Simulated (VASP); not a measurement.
# YRh2 (Fd-3m) in VASP: relaxation of cell and atoms with PBEsol+U

Aim: the relaxation of cell and atoms of YRh2 with PBEsol+U.

Everything below comes from runs of VASP 6.6.1. Logs are shortened: lines on timing, memory, paths and dates and some standing lists are left out, and cuts for length are marked.

## (1) The cell of the first run

The structure is cubic, space group Fd-3m (No. 227). Conventional cell: a = 7.533 Å, b = 7.533 Å, c = 7.533 Å, α = 90.00°, β = 90.00°, γ = 90.00°. Rh (site symmetry -3m) has 6 Rh at 2.66 Å and 6 Y at 3.12 Å within 3.5 Å. Within 4.1 Å of Y (site symmetry -43m) lie 12 Rh at 3.12 Å and 4 Y at 3.26 Å.

## (2) Relaxation of cell and atoms, PBEsol+U

File INCAR:

```
  PREC = Accurate
  ENCUT = 500
  EDIFF = 1E-7
  ISMEAR = -1
  SIGMA = 0.1
  LREAL = F
  LASPH = T
  NELM = 200
  ALGO = Normal
  ISIF = 3
  LWAVE = F
  LCHARG = F
  LMAXMIX = 4
  LDAU = T
  LDAUTYPE = 2
  LDAUL = 2 -1
  LDAUU = 1 0
  LDAUJ = 0 0
  LDAUPRINT = 1
  GGA = PS
  IBRION = 2
  NSW = 60
  EDIFFG = -0.01
  GGA_COMPAT = F
  NELMIN = 4
```

File KPOINTS:

```
Automatic mesh
0
Gamma
  6 6 6
```

File POSCAR:

```
YRh2
1.0
    0.0000000000      3.7664790000      3.7664790000
    3.7664790000      0.0000000000      3.7664790000
    3.7664790000      3.7664790000      0.0000000000
Rh Y
4 2
Direct
    0.6250000000      0.6250000000      0.6250000000
    0.1250000000      0.6250000000      0.6250000000
    0.6250000000      0.6250000000      0.1250000000
    0.6250000000      0.1250000000      0.6250000000
    0.0000000000      0.0000000000      0.0000000000
    0.2500000000      0.2500000000      0.2500000000
```

Potentials or basis: VASP PAW PBE potentials, release 64 (Rh_pv, Y_sv).

Started as:

```
$ cat potpaw_PBE.64/Rh_pv/POTCAR potpaw_PBE.64/Y_sv/POTCAR > POTCAR
$ mpirun -np 1 vasp_std > vasp.out
```

OUTCAR:

```text
PREC = Accurate
   ENCUT = 500
   EDIFF = 1E-7
   ISMEAR = -1
   LREAL = F
   LASPH = T
   NELM = 200
   ISIF = 3
   GGA = PS
   IBRION = 2
   NSW = 60
   EDIFFG = -0.01
   NELMIN = 4

 ion  position               nearest neighbor table
   1  0.625  0.625  0.625-   2 2.66   3 2.66   4 2.66   3 2.66   4 2.66   2 2.66   6 3.12   5 3.12
                             6 3.12   5 3.12   6 3.12   5 3.12
   2  0.125  0.625  0.625-   1 2.66   3 2.66   4 2.66   1 2.66   3 2.66   4 2.66   5 3.12   6 3.12
                             5 3.12   5 3.12   6 3.12   6 3.12
   3  0.625  0.625  0.125-   1 2.66   1 2.66   2 2.66   4 2.66   4 2.66   2 2.66   6 3.12   5 3.12
                             6 3.12   5 3.12   6 3.12   5 3.12
   4  0.625  0.125  0.625-   1 2.66   3 2.66   1 2.66   2 2.66   3 2.66   2 2.66   5 3.12   6 3.12
                             5 3.12   6 3.12   6 3.12   5 3.12
   5  0.000  0.000  0.000-   1 3.12   3 3.12   4 3.12   1 3.12   2 3.12   3 3.12   1 3.12   2 3.12
                             4 3.12   2 3.12   3 3.12   4 3.12   6 3.26   6 3.26   6 3.26   6 3.26
   6  0.250  0.250  0.250-   2 3.12   3 3.12   4 3.12   1 3.12   2 3.12   4 3.12   1 3.12   2 3.12
                             3 3.12   1 3.12   3 3.12   4 3.12   5 3.26   5 3.26   5 3.26   5 3.26

  LATTYP: Found a face centered cubic cell.
 ALAT       =     7.5329580000

  Lattice vectors:

 A1 = (   0.0000000000,   3.7664790000,   3.7664790000)
 A2 = (   3.7664790000,   0.0000000000,   3.7664790000)
 A3 = (   3.7664790000,   3.7664790000,   0.0000000000)

Analysis of symmetry for initial positions (statically):
=====================================================================
 Subroutine PRICEL returns:
 Original cell was already a primitive cell.

 Routine SETGRP: Setting up the symmetry group for a
 face centered cubic supercell.

 Subroutine GETGRP returns: Found 48 space group operations
 (whereof 24 operations were pure point group operations)
 out of a pool of 48 trial point group operations.

The static configuration has the point symmetry T_d .
 The point group associated with its full space group is O_h .

Analysis of symmetry for dynamics (positions and initial velocities):
=====================================================================
 Subroutine PRICEL returns:
 Original cell was already a primitive cell.

 Routine SETGRP: Setting up the symmetry group for a
 face centered cubic supercell.

 Subroutine GETGRP returns: Found 48 space group operations
 (whereof 24 operations were pure point group operations)
 out of a pool of 48 trial point group operations.

The dynamic configuration has the point symmetry T_d .
 The point group associated with its full space group is O_h .

 Subroutine INISYM returns: Found 48 space group operations
 (whereof 24 operations are pure point group operations),
 and found     1 'primitive' translations

----------------------------------------------------------------------------------------

[... 92 lines left out ...]
   LREAL  =      F    real-space projection
   EDIFFG = -.1E-01   stopping-criterion for IOM
   NSW    =     60    number of steps for IOM
   IBRION =      2    ionic relax: 0-MD 1-quasi-New 2-CG
   NFREE  =      1    steps in history (QN), initial steepest desc. (CG)
   ISIF   =      3    stress and relaxation
   ISYM   =      2    0-nonsym 1-usesym 2-fastsym
   POTIM  = 0.5000    time-step for ionic-motion
   TEBEG  =    0.0;   TEEND  =   0.0 temperature during run
   PSTRESS=    0.0 pullay stress
   NELECT =      82.0000    total number of electrons
   NUPDOWN=      -1.0000    fix difference up-down
   EMIN   =  10.00;   EMAX   =-10.00  energy-range for DOS
   EFERMI =   0.00;   METHOD = LEGACY
   ISMEAR =    -1;   SIGMA  =   0.10  broadening in eV -4-tet -1-fermi 0-gaus
   EFERMI_NEDOS =   21; number of points for ismear=-14 and -15
   IALGO  =     38    algorithm
   IMIX   =      4    mixing-type and parameters
     AMIX     =   0.40;   BMIX     =  1.00
     AMIX_MAG =   1.60;   BMIX_MAG =  1.00
  volume/ion in A,a.u.               =      17.81       120.19
  Fermi-wavevector in a.u.,A,eV,Ry     =   1.498766  2.832257 30.562770  2.246300
  Thomas-Fermi vector in A             =   2.610483
   LORBIT       =      0    0 simple, 1 ext, 2 COOP (PROOUT), +10 PAW based schemes
 LDA+U is selected, type is set to LDAUTYPE =  2
   angular momentum for each species LDAUL =     2   -1
   U (eV)           for each species LDAUU =   1.0  0.0
   J (eV)           for each species LDAUJ =   0.0  0.0
   GGA     = PS    functional components
   LHFCALC =     F    Hartree Fock is set to
   AEXX    =    0.0000 exact exchange contribution
   IVDW    =     0    specifies the selected vdW correction
   LEPSILON=     F    determine dielectric tensor
   LRPA    =     F    only Hartree local field effects (RPA)
 conjugate gradient relaxation of ions
 non-spin polarized calculation
  energy-cutoff  :      500.00
  volume of cell :      106.87
 maximum number of plane-waves:      2733
   NGX = 19   NGY = 19   NGZ = 19

--------------------------------------- Ionic step        1  -------------------------------------------

 number of electron      82.0000020 magnetization

 Free energy of the ion-electron system (eV)
  ---------------------------------------------------
  ext. energy  EPLUGINS =         0.00000000
  ---------------------------------------------------
  free energy    TOTEN  =       -46.57899244 eV

  energy without entropy =      -46.45933551  energy(sigma->0) =      -46.51916397

------------------------ aborting loop because EDIFF is reached ----------------------------------------

  FORCE on cell =-STRESS in cart. coord.  units (eV):
  Direction    XX          YY          ZZ          XY          YZ          ZX
  --------------------------------------------------------------------------------------
  -------------------------------------------------------------------------------------
  Total       -4.3870894     -4.3870894     -4.3870894      0.0000000     -0.0000000      0.0000000
  in kB      -65.7734194    -65.7734194    -65.7734194      0.0000000     -0.0000000      0.0000000
  external PRESSURE =     -65.7734194 kB  Pullay stress =       0.0000000 kB
[... 239 lines left out ...]
--------------------------------------- Ionic step        4  -------------------------------------------

 number of electron      81.9999974 magnetization

 Free energy of the ion-electron system (eV)
  ---------------------------------------------------
  ext. energy  EPLUGINS =         0.00000000
  ---------------------------------------------------
  free energy    TOTEN  =       -46.67314915 eV

  energy without entropy =      -46.56154862  energy(sigma->0) =      -46.61734888

 E-fermi :   8.3022     XC(G=0): -12.6664

 val. band max:        8.2792543350   @ k =  -0.1667   0.1667   0.0000
 cond. band min:       8.3806069219   @ k =  -0.1667   0.1667   0.0000
 fundamental gap:      0.1013525869
 Fermi energy:         8.3022320737

 k-point     1 :       0.0000    0.0000    0.0000
  band No.  band energies     occupation
      1     -38.2462      2.00000
      2     -37.8120      2.00000
      3     -37.8120      2.00000
      4     -37.8120      2.00000
      5     -37.6641      2.00000
      6     -37.6641      2.00000
[... 854 lines left out ...]
  FREE ENERGIE OF THE ION-ELECTRON SYSTEM (eV)
  ---------------------------------------------------
  free  energy   TOTEN  =       -46.6731491459 eV

  energy  without entropy=      -46.5615486204  energy(sigma->0) =      -46.61734888

 reached required accuracy - stopping structural energy minimisation
```

CONTCAR:

```text
YRh2
   1.00000000000000
     0.0000000000000000    3.7138068756017599    3.7138068756017599
     3.7138068756017599   -0.0000000000000000    3.7138068756017599
     3.7138068756017599    3.7138068756017599    0.0000000000000000
  Rh              Y
     4     2
Direct
     0.6250000000000000    0.6250000000000000    0.6250000000000000
     0.1250000000000000    0.6250000000000000    0.6250000000000000
     0.6250000000000000    0.6250000000000000    0.1250000000000000
     0.6250000000000000    0.1250000000000000    0.6250000000000000
     1.0000000000000000    0.0000000000000000    1.0000000000000000
     0.2500000000000000    0.2500000000000000    0.2500000000000000

  0.00000000E+00  0.00000000E+00  0.00000000E+00
  0.00000000E+00  0.00000000E+00  0.00000000E+00
  0.00000000E+00  0.00000000E+00  0.00000000E+00
  0.00000000E+00  0.00000000E+00  0.00000000E+00
  0.00000000E+00  0.00000000E+00  0.00000000E+00
  0.00000000E+00  0.00000000E+00  0.00000000E+00
```

Wall time 9.4 min (1 thread of Intel Xeon 8259CL, shared host); peak memory 0.29 GiB.

Results:

| Quantity | Value |
| --- | --- |
| Free energy | -46.6731 eV |
| Relaxed volume | 17.07 Å³/atom |
| Relaxed cell | a = 5.252 Å, b = 5.252 Å, c = 5.252 Å, α = 60.00°, β = 60.00°, γ = 60.00° |
| Space group after relaxing (to 0.1 Å) | Fd-3m (No. 227) |
| Energy gained by relaxing | 15.7 meV/atom |
| Ionic steps | 4 |
| Pressure after relaxing | 0.0 GPa |
| Band gap on the k mesh | zero (bands 41 and 42 overlap by 1.16 eV) |

The path:
```
step  energy change (eV)  largest force (eV/Å)  pressure (GPa)  volume (Å³)
   1              0.0000                0.0000           -6.58       106.87
   2              0.1556                0.0000           13.09        95.95
   3             -0.0941                0.0000           -0.13       102.53
   4             -0.0942                0.0000            0.01       102.44
```

Final structure:
```cif
data_structure
_symmetry_space_group_name_H-M 'P 1'
_symmetry_Int_Tables_number 1
_cell_length_a 5.2521
_cell_length_b 5.2521
_cell_length_c 5.2521
_cell_angle_alpha 60.000
_cell_angle_beta 60.000
_cell_angle_gamma 60.000
_cell_volume 102.44
loop_
_atom_site_label
_atom_site_type_symbol
_atom_site_fract_x
_atom_site_fract_y
_atom_site_fract_z
_atom_site_occupancy
Rh1 Rh 0.62500 0.62500 0.62500 1
Rh2 Rh 0.12500 0.62500 0.62500 1
Rh3 Rh 0.62500 0.62500 0.12500 1
Rh4 Rh 0.62500 0.12500 0.62500 1
Y1 Y 0.00000 0.00000 0.00000 1
Y2 Y 0.25000 0.25000 0.25000 1
```

Levels at points of the mesh, in eV from the Fermi level:
| k point | band 39 | band 40 | band 41 | band 42 | band 43 | band 44 |
| --- | --- | --- | --- | --- | --- | --- |
| (0.00, 0.00, 0.00) | -0.51 | -0.51 | 0.48 | 0.48 | 0.48 | 1.50 |
| (0.50, 0.00, 0.00) | -0.91 | -0.50 | -0.50 | 1.16 | 1.16 | 1.50 |
| (0.50, 0.50, 0.00) | -0.73 | -0.73 | -0.68 | -0.68 | 0.59 | 0.59 |

Eigenvalues of the final occupation matrices:
| site | spin | trace | eigenvalues |
| --- | --- | --- | --- |
| site 1 d | 1 | 3.63 | 0.68 0.68 0.73 0.77 0.77 |
| site 1 d | 2 | 3.63 | 0.68 0.68 0.73 0.77 0.77 |
| site 2 d | 1 | 3.63 | 0.68 0.68 0.73 0.77 0.77 |
| site 2 d | 2 | 3.63 | 0.68 0.68 0.73 0.77 0.77 |
| site 3 d | 1 | 3.63 | 0.68 0.68 0.73 0.77 0.77 |
| site 3 d | 2 | 3.63 | 0.68 0.68 0.73 0.77 0.77 |
| site 4 d | 1 | 3.63 | 0.68 0.68 0.73 0.77 0.77 |
| site 4 d | 2 | 3.63 | 0.68 0.68 0.73 0.77 0.77 |

Caveat: the PAW data sets were made with another functional, which shifts forces and pressure a little; U without spin polarisation on a metal has little footing; the U is typed as a test and isn't derived for this compound.

The gap in the log of VASP goes by the Fermi energy; the results here count the filled bands.